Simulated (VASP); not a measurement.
```
CdS
1.0
    0.00000     2.91000     2.91000
    2.91000     0.00000     2.91000
    2.91000     2.91000     0.00000
Cd S
1 1
Cartesian
  0.00000   0.00000   0.00000
  1.45500   1.45500   1.45500
```

The base run (VASP): PBE GGA, plane waves, VASP's PBE PAW potentials (set 64). Run with 400 eV cut-off, 7×7×7 Γ-centred mesh, Gaussian smearing of 0.050 eV, potentials Cd S.

The base run took about 8 core-seconds. Times come from single runs on busy shared machines, so they are rough: good to a factor of about 2.

Pressures at a finite cut-off, here 400 eV, hold a Pulay part: with the same potentials, the pressure goes from 3.25 GPa at 400 eV to 3.67 GPa at 520 eV and 3.69 GPa at 800 eV.

```tsv
setting	cost over the base run	electronic steps	bands	pressure (GPa)
base run	reference	14	13	3.25
ENCUT = 520	within a factor of 2	14	13	3.67
ENCUT = 800	about 2 times	14	13	3.69
ENCUT = 800, POTCAR Cd S_h (PBE.64 set)	about 3 times	14	13	3.71
ENCUT = 800, POTCAR Cd_sv_GW S (PBE.64 set)	about 4 times	13	17	3.16
```

Left out are runs that failed, have no time on record or changed the cell.

The compound is CdS in the zinc blende structure, a metastable form; wurtzite is the usual one. The cell was not relaxed at this level.
